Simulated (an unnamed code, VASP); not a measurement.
# ZnGa37O57 (partly crystallised Ga2O3): VASP beside the unnamed code, part 2 of 2

One calculation is typed for both programs; each brings its own data sets. How far apart do they land? Of the first pair: The structure shown is the start of the unnamed-code relaxation below; VASP solves that cell, so the two are compared at the walk's first step.

VASP 6.6.1 and the unnamed code.

So far: Set-up; the unnamed code: relaxation, revPBE.

### 3. VASP: single point, revPBE, start cell, pair 1

Level of this step: revPBE, spin-polarised from a ferromagnetic start; plane waves and PAW (Ga_d, Zn, O) (VASP).

The same cell, functional, mesh and smearing now go to VASP, with its own data sets.

Lines of VASP's logs that name or quote its potential files are left out.

INCAR reads:

```
SYSTEM = ZnGa37O57
PREC = Accurate
ENCUT = 520
EDIFF = 1E-06
NELM = 200
ISMEAR = -1
SIGMA = 0.025
LREAL = Auto
ALGO = Normal
GGA = RE
NBANDS = 488
ISPIN = 2
MAGMOM = -0 0 -0 -0 -0 -0 -0 -0 -0 -0 -0 -0 -0 -0 -0 0 0 -0 -0 0 -0 -0 -0 0 -0 -0 0 0 -0 0 -0 -0 -0 -0 0 0 -0 0.01 0.01 0.01 0 0.15 0 0.02 0 0 0 0 0.02 0 0 0.01 0.01 0 0 0 0 0 0.24 0 0.02 0 0.14 0 -0 0.01 0 0 0 0 0 0 0.01 0.01 0.04 0.13 0 0 0.01 0 0 0.01 0 0 0 0 0 -0 0 0 0 0 0 0 0
LORBIT = 11
LWAVE = .FALSE.
LCHARG = .FALSE.
ISIF = 2
LASPH = .TRUE.
GGA_COMPAT = .FALSE.
NCORE = 2
```

POSCAR reads:

```
ZnGa37O57
1.0
   10.2635000000      0.0000000000      0.0000000000
    0.0000000000     10.2635000000      0.0000000000
    0.0000000000      0.0000000000     10.2635000000
Ga Zn O
37 1 57
Direct
    0.3026063234      0.3931894578      0.8677838944
    0.5339601500      0.7870804307      0.1351780582
    0.9089394456      0.9865153213      0.8080771667
    0.9673892922      0.2508793297      0.7678959419
    0.8118770400      0.9208846885      0.1156135821
    0.0765138598      0.4807326935      0.0303307838
[... 1 atom line left out ...]
    0.8672577581      0.3607638720      0.3587372729
[... 3 atom lines left out ...]
    0.1821113655      0.0560237736      0.7200175379
[... 5 atom lines left out ...]
    0.6969552297      0.4685536123      0.1553953330
    0.1341160423      0.0127636771      0.0264237346
[... 1 atom line left out ...]
    0.6749257076      0.2963608905      0.9043406245
    0.2285380231      0.2867540313      0.1899059775
    0.7760607980      0.1506893360      0.5320309836
[... 6 atom lines left out ...]
    0.6279826570      0.9198616456      0.9107029766
[... 1 atom line left out ...]
    0.0401617382      0.0581867784      0.3370585083
[... 4 atom lines left out ...]
    0.6109904029      0.1589613680      0.1866030107
    0.9099332586      0.2204998295      0.0844838505
[... 3 atom lines left out ...]
    0.8583913870      0.2870658158      0.9251230087
    0.5583962586      0.4854484338      0.2749939105
    0.6570955327      0.4638671019      0.9796365762
[... 1 atom line left out ...]
    0.8458128319      0.1254347932      0.6977152044
[... 5 atom lines left out ...]
    0.9953719491      0.8654260243      0.9591562333
    0.9835241389      0.0661859989      0.1518682711
[... 1 atom line left out ...]
    0.7632289180      0.2847079456      0.1904223705
    0.1311735763      0.5957227067      0.1915525893
    0.2735324207      0.4114093633      0.3282311102
    0.6961465387      0.0101232523      0.2420909047
    0.7822770010      0.0258586252      0.9588834218
[... 3 atom lines left out ...]
    0.6966726750      0.7943001900      0.0360598236
[... 1 atom line left out ...]
    0.6207628976      0.3113947484      0.7300725873
    0.9033857846      0.4070930969      0.6857894480
[... 1 atom line left out ...]
    0.5602377357      0.2030496419      0.0150825742
    0.2678715838      0.9691235933      0.8823403322
    0.9501729430      0.6089540605      0.0005651094
    0.0507818970      0.1079261461      0.8709407122
    0.8333317095      0.5251912116      0.2622692064
[... 1 atom line left out ...]
    0.0485701759      0.3316704828      0.1345447459
[... 1 atom line left out ...]
    0.1795878599      0.8825157110      0.1556876309
[... 1 atom line left out ...]
    0.9071466849      0.1623325376      0.4020071126
[... 3 atom lines left out ...]
    0.0348614021      0.4020655722      0.4163491986
[... 1 atom line left out ...]
    0.1976129001      0.1697958786      0.3555512252
[... 4 atom lines left out ...]
    0.1158863935      0.4155892239      0.8547084328
    0.9124372777      0.8056803235      0.2166902129
[... 2 atom lines left out ...]
    0.2839284844      0.4250596775      0.0538997418
    0.7347688410      0.3308812783      0.4859745701
    0.2621912603      0.1446972280      0.0774979296
```

KPOINTS reads:

```
Automatic mesh
0
Gamma
1 1 1
0 0 0
```

Potentials, in the order of the species: Ga_d, Zn and O (PBE family, release 64).

Run with:

```console
> mpirun -np 8 vasp_gam
```

Numbers of over 12 decimals in the logs are rounded to 6 here.

What it wrote:

```text
[banner, memory and clock lines left out]
running    8 mpi-ranks, on    1 nodes
[...]
|                                                                             |
|               ----> ADVICE to this user running VASP <----                  |
|                                                                             |
|     You enforced a specific xc type in the INCAR file but a different       |
|     [... a line on the potential file left out ...]
|     I HOPE YOU KNOW WHAT YOU ARE DOING!                                     |
|                                                                             |

 LDA part: xc-table for (Slater+PW92), standard interpolation
 POSCAR, INCAR and KPOINTS ok, starting setup
[...]
entering main loop
       N       E                     dE             d eps       ncg     rms          rms(c)
DAV:   1     0.240773506317E+05    0.24077E+05   -0.29394E+05  1984   0.357E+03
DAV:   2     0.578722172845E+04   -0.18290E+05   -0.17353E+05  1952   0.105E+03
DAV:   3     0.311994750779E+03   -0.54752E+04   -0.51523E+04  2408   0.390E+02
DAV:   4    -0.517701007100E+03   -0.82970E+03   -0.80301E+03  2248   0.156E+02
[...]
DAV:  25    -0.518710824360E+03   -0.34070E-05   -0.73787E-06  2160   0.158E-02    0.135E-02
DAV:  26    -0.518710825829E+03   -0.14692E-05   -0.54490E-06  1928   0.152E-02    0.118E-02
DAV:  27    -0.518710826510E+03   -0.68058E-06   -0.47279E-06  1960   0.898E-03
   1 F= -.51871083E+03 E0= -.51869528E+03  d E =-.310875E-01  mag=     0.9806
```

OUTCAR, selected parts (step 3):

```text
  Total        5.2692678     21.9691426     -1.1493327      5.9591342      1.9780126     -3.9581138
  in kB        7.8086218     32.5564641     -1.7032166      8.8309472      2.9312521     -5.8655994
  external PRESSURE =      12.8872898 kB  Pullay stress =       0.0000000 kB

 POSITION                                       TOTAL-FORCE (eV/Angst)
 -----------------------------------------------------------------------------------
      3.10580      4.03550      8.90650        -0.015726     -0.055250      0.026434
      5.48030      8.07820      1.38740        -0.042885      0.060342      0.122931
      9.32890     10.12510      8.29370         0.140893      0.166676     -0.040197
      9.92880      2.57490      7.88130        -0.058077     -0.002842      0.335233
      8.33270      9.45150      1.18660         0.325737      0.427600      0.351144
[...]
2.02820      1.74270      3.64920         0.061441     -0.026000      0.101491
      5.05290      9.76610      0.48790         0.024425     -0.109581      0.040826
      1.19990      2.21860      6.62770         0.008985      0.037117     -0.054523
      2.04780      4.87850      6.12030        -0.017552      0.035903     -0.006092
      4.01800      2.73000      5.41410        -0.009714      0.016465      0.055143
      1.18940      4.26540      8.77230         0.014112      0.052017     -0.089540
      9.36480      8.26910      2.22400         0.033407     -0.060005     -0.012608
      6.27000      0.80800      5.24900        -0.055137      0.002097      0.046397
[...]
-----------------------------------------------------------------------------------
    total drift:                                0.028390     -0.009122     -0.022228

  FREE ENERGIE OF THE ION-ELECTRON SYSTEM (eV)
  ---------------------------------------------------
  free  energy   TOTEN  =      -518.7108265095 eV

  energy  without entropy=     -518.6797390151  energy(sigma->0) =     -518.69528276

 magnetization (x)
# of ion       s       p       d       tot
------------------------------------------
    1       -0.000  -0.000  -0.000  -0.000
    2       -0.001  -0.001   0.001   0.000
    3       -0.001  -0.001   0.000  -0.002
    4       -0.001  -0.001   0.001  -0.001
    5       -0.002  -0.002   0.002  -0.002
    6       -0.001  -0.001   0.001  -0.001
    7       -0.000  -0.000  -0.000  -0.000
    8       -0.001  -0.001   0.001  -0.001
    9       -0.000  -0.001   0.000  -0.001
   10       -0.000  -0.000   0.000  -0.000
   11       -0.001  -0.001   0.001  -0.001
   12       -0.000  -0.000   0.000  -0.000
   13       -0.000  -0.000   0.000  -0.001
[...]
--------------------------------------------------
tot         -0.010   0.765   0.096   0.851

[... 3 further parts left out ...]
[key lines of the parts left out:]
E-fermi :   3.2850
```

The run ends at a pressure of 1.29 GPa, with forces up to 1.6 eV/Å.

### 4. Comparison

Known differences besides the potentials themselves: VASP starts from the moments at which the unnamed code ended; the cutoff is 420 eV in the unnamed code and 520 eV in VASP (PREC = Accurate, projectors in real space); the unnamed code makes its cores anew for this functional, VASP keeps those of its PBE data sets. Total energies have different zeros and are not compared.

Forces on 7 of the 95 atoms, those with the largest forces and the largest differences (eV/Å; atoms numbered as in POSCAR):

```
atom         unnamed x, y, z            VASP x, y, z
 Ga8  -0.249, -0.304, -0.531  -0.231, -0.297, -0.530
Ga19    -0.391, 0.524, 0.039    -0.394, 0.530, 0.052
Zn38  -0.220, -0.623, -0.079  -0.248, -0.639, -0.055
 O42   -0.554, 0.456, -1.285   -0.583, 0.489, -1.363
 O53    0.756, -1.127, 0.710    0.763, -1.200, 0.728
 O55    -1.137, 0.577, 0.644    -1.161, 0.575, 0.663
 O74     1.145, 0.779, 0.419     1.181, 0.815, 0.451
```

The forces differ by 18 meV/Å r.m.s., which is 8.1 % of the r.m.s. force of 0.223 eV/Å (both taken over all components). Moments aren't recorded for both runs of this pair, so they may hold unlike magnetic states.

### 5. The unnamed code: relaxation, revPBE

This run makes the geometry at which the two programs are then compared.

The structure compared here is the end of the unnamed-code relaxation.

This is the run of step 2 again, met here at its other cell.

### 6. VASP: single point, revPBE, relaxed atoms in a fixed cell, pair 2

The same cell, functional, mesh and smearing now go to VASP, with its own data sets.

INCAR is that of step 3.

POSCAR reads:

```
ZnGa37O57
1.0
   10.2635000000      0.0000000000      0.0000000000
    0.0000000000     10.2635000000      0.0000000000
    0.0000000000      0.0000000000     10.2635000000
Ga Zn O
37 1 57
Direct
    0.3039900000      0.3942700000      0.8736900000
    0.5357800000      0.7908600000      0.1361300000
    0.9101400000      0.9835900000      0.7987900000
    0.9617100000      0.2474800000      0.7653200000
    0.8202500000      0.9280500000      0.1179100000
    0.0723300000      0.4776200000      0.0370000000
[... 1 atom line left out ...]
    0.8665100000      0.3599100000      0.3541000000
[... 3 atom lines left out ...]
    0.1818800000      0.0565500000      0.7193600000
[... 5 atom lines left out ...]
    0.6922900000      0.4688700000      0.1584000000
    0.1288600000      0.0129100000      0.0252100000
[... 1 atom line left out ...]
    0.6706800000      0.2964100000      0.9046700000
    0.2288700000      0.2880100000      0.1933000000
    0.7744500000      0.1511600000      0.5267500000
[... 6 atom lines left out ...]
    0.6236900000      0.9226100000      0.9074400000
[... 1 atom line left out ...]
    0.0402200000      0.0580600000      0.3359700000
[... 4 atom lines left out ...]
    0.6115600000      0.1656400000      0.1914700000
    0.9080800000      0.2182300000      0.0863100000
[... 3 atom lines left out ...]
    0.8512400000      0.2789600000      0.9186600000
[... 1 atom line left out ...]
    0.6574000000      0.4638400000      0.9805500000
[... 1 atom line left out ...]
    0.8446900000      0.1216900000      0.6907700000
[... 5 atom lines left out ...]
    0.9953000000      0.8646800000      0.9594000000
    0.9834300000      0.0553600000      0.1537800000
[... 1 atom line left out ...]
    0.7537700000      0.2910200000      0.1974900000
    0.1334000000      0.5954900000      0.1907800000
    0.2712300000      0.4121700000      0.3355000000
    0.6945200000      0.0114700000      0.2374700000
    0.7819500000      0.0235100000      0.9513500000
[... 3 atom lines left out ...]
    0.7007200000      0.8041700000      0.0350100000
[... 1 atom line left out ...]
    0.6182100000      0.3125800000      0.7300500000
    0.9037600000      0.4077000000      0.6884600000
[... 1 atom line left out ...]
    0.5597200000      0.1989600000      0.0161800000
    0.2668600000      0.9715500000      0.8818000000
    0.9513500000      0.6089600000      0.0000300000
    0.0483500000      0.1048400000      0.8666100000
    0.8324500000      0.5272800000      0.2605800000
[... 1 atom line left out ...]
    0.0524200000      0.3333200000      0.1433900000
[... 1 atom line left out ...]
    0.1824700000      0.8788400000      0.1534600000
[... 1 atom line left out ...]
    0.9065500000      0.1623900000      0.3984800000
[... 3 atom lines left out ...]
    0.0314000000      0.4034000000      0.4198700000
[... 1 atom line left out ...]
    0.1971600000      0.1696500000      0.3580200000
[... 1 atom line left out ...]
    0.1154300000      0.2167300000      0.6465100000
[... 2 atom lines left out ...]
    0.1182000000      0.4177300000      0.8621600000
    0.9123900000      0.8025200000      0.2157200000
[... 2 atom lines left out ...]
    0.2946800000      0.4235400000      0.0594100000
    0.7358100000      0.3319000000      0.4860800000
    0.2576200000      0.1438100000      0.0800500000
```

KPOINTS is that of step 3.

Run with:

```console
> mpirun -np 8 vasp_gam
```

What it wrote:

```text
[banner, memory and clock lines left out]
running    8 mpi-ranks, on    1 nodes
[...]
[... a notice as in an earlier step ...]

 LDA part: xc-table for (Slater+PW92), standard interpolation
 POSCAR, INCAR and KPOINTS ok, starting setup
[...]
entering main loop
       N       E                     dE             d eps       ncg     rms          rms(c)
DAV:   1     0.240742760331E+05    0.24074E+05   -0.29379E+05  1984   0.357E+03
DAV:   2     0.577240079431E+04   -0.18302E+05   -0.17378E+05  1952   0.104E+03
DAV:   3     0.294538132913E+03   -0.54779E+04   -0.51516E+04  2440   0.389E+02
DAV:   4    -0.523021801090E+03   -0.81756E+03   -0.79244E+03  2272   0.155E+02
[...]
DAV:  32    -0.519119222386E+03   -0.72617E-05   -0.32309E-05  2120   0.166E-02    0.137E-02
DAV:  33    -0.519119223807E+03   -0.14211E-05   -0.57011E-06  1664   0.973E-03    0.103E-02
DAV:  34    -0.519119224243E+03   -0.43618E-06   -0.46934E-07  1072   0.643E-03
   1 F= -.51911922E+03 E0= -.51909475E+03  d E =-.489421E-01  mag=     0.3500
```

Parts of OUTCAR (step 6):

```text
  Total        4.9012238     25.7776021     -0.9067704      5.2172200      4.2795783     -5.2671303
  in kB        7.2632109     38.2002881     -1.3437592      7.7314913      6.3419834     -7.8054543
  external PRESSURE =      14.7065799 kB  Pullay stress =       0.0000000 kB

 POSITION                                       TOTAL-FORCE (eV/Angst)
 -----------------------------------------------------------------------------------
      3.12000      4.04659      8.96712         0.015932     -0.028928     -0.028274
      5.49898      8.11699      1.39717         0.123391      0.032747     -0.066582
      9.34122     10.09508      8.19838        -0.147112      0.056684      0.120020
      9.87051      2.54001      7.85486        -0.072160      0.019437      0.102352
      8.41864      9.52504      1.21017        -0.089905      0.033996     -0.210786
[...]
2.02355      1.74120      3.67454         0.001036     -0.025048      0.008503
      4.99340      9.72744      0.43066        -0.082730      0.012193      0.042032
      1.18472      2.22441      6.63546         0.017436      0.012914     -0.025100
      2.05742      4.86110      6.16703         0.000627      0.015680     -0.013860
      4.04064      2.72547      5.43955        -0.020649      0.027344      0.010612
      1.21315      4.28737      8.84878         0.017894     -0.015390     -0.007977
      9.36431      8.23666      2.21404         0.046927     -0.031167      0.045385
      6.26710      0.80989      5.15690        -0.041176      0.012337      0.021748
[...]
-----------------------------------------------------------------------------------
    total drift:                               -0.019449     -0.004146      0.006824

  FREE ENERGIE OF THE ION-ELECTRON SYSTEM (eV)
  ---------------------------------------------------
  free  energy   TOTEN  =      -519.1192242435 eV

  energy  without entropy=     -519.0702821486  energy(sigma->0) =     -519.09475320

 magnetization (x)
# of ion       s       p       d       tot
------------------------------------------
    1       -0.000  -0.000  -0.000  -0.000
    2       -0.000  -0.000   0.000  -0.000
    3       -0.000  -0.000   0.000   0.000
    4       -0.000  -0.000   0.000  -0.000
    5       -0.000  -0.000  -0.000  -0.000
    6       -0.000  -0.000   0.000  -0.000
    7       -0.000  -0.000   0.000  -0.000
    8       -0.000  -0.000   0.000  -0.000
    9       -0.000  -0.000   0.000  -0.000
   10       -0.000  -0.000   0.000  -0.000
   11       -0.001  -0.002  -0.000  -0.003
   12       -0.000  -0.000   0.000  -0.000
   13       -0.000  -0.000   0.000  -0.000
[...]
--------------------------------------------------
tot         -0.003   0.293   0.005   0.296

[... 2 parts as in an earlier step ...]

[... 1 further part left out ...]
[key lines of the parts left out:]
E-fermi :   3.3051
```

The run ends at a pressure of 1.47 GPa, with forces up to 0.25 eV/Å.

### 7. Side by side

What differs besides the data sets and the points named for the pairs above, as far as they apply: site moments are counted in spheres of each program's own size. Total energies have different zeros and are not compared.

Both answers:

```
          quantity  unnamed  VASP  difference
 total moment (μB)    1.00  0.35       +0.65
moment on O76 (μB)    0.13  0.14       -0.01
moment on O42 (μB)    0.15  0.01       +0.14
```

Forces on 7 of the 95 atoms, those with the largest forces and the largest differences (eV/Å; atoms numbered as in POSCAR):

```csv
atom,"unnamed code x, y, z","VASP x, y, z"
Ga2,"-0.014, 0.007, 0.005","0.123, 0.033, -0.067"
Ga3,"0.013, 0.007, -0.010","-0.147, 0.057, 0.120"
Ga4,"0.005, -0.007, 0.003","-0.072, 0.019, 0.102"
Ga5,"0.019, 0.015, 0.002","-0.090, 0.034, -0.211"
Ga21,"-0.001, -0.002, -0.001","0.127, -0.077, 0.008"
Ga30,"-0.017, -0.005, -0.009","0.233, 0.044, 0.074"
O63,"0.005, 0.002, 0.001","-0.089, -0.146, 0.082"
```

The forces differ by 44 meV/Å r.m.s., where the r.m.s. force is 0.010 eV/Å in the unnamed code and 0.041 eV/Å in VASP: the atoms lie near their places of rest in the unnamed code, so a percentage would say little (all taken over all components). The two runs ended with unlike total or site moments, perhaps in different magnetic states; the other differences may follow from that, so they don't measure the programs' precision.

### 8. Outcome

| Quantity | Value |
| --- | --- |
| r.m.s. force difference (single point, revPBE, start cell, pair 1) | 8.1 % of the r.m.s. force |
| difference in total moment (single point, revPBE, relaxed atoms in a fixed cell, pair 2) | 0.65 μB |
| r.m.s. force difference (single point, revPBE, relaxed atoms in a fixed cell, pair 2) | 44 meV/Å |

**Reading.** The r.m.s. force difference is 44 meV/Å (single point, revPBE, relaxed atoms in a fixed cell, pair 2), beyond the 12 meV/Å picked in this series as the mark of a large difference. What causes the difference of the single point, revPBE, start cell, pair 1 pair stays open here. The single point, revPBE, relaxed atoms in a fixed cell, pair 2 pair compares unlike magnetic states, so its differences don't measure the programs. The runs of the single point, revPBE, relaxed atoms in a fixed cell, pair 2 pair ended with unlike moments, so it says little about numerical agreement. By the marks of this series, far apart in the single point, revPBE, relaxed atoms in a fixed cell, pair 2 pair: the r.m.s. force difference, 44 meV/Å. What causes the difference of the single point, revPBE, relaxed atoms in a fixed cell, pair 2 pair stays open here. How closely two codes agree says nothing of how well the functional describes the real material.

[Lines on the potential files, build, host, timing and source positions are cut from VASP's logs without a mark.]

[Logs are printed without paths, hosts, clocks, repeated set-up lines and the standing remarks that a program may print on its own settings, such as how far it seeks lower states.]

[Hosts, paths, dates, database ids (printed as entryN), source tags and the programs' standing remarks are cut or masked in the printed files.]

[VASP runs that did not converge can be left out without a line of their own.]
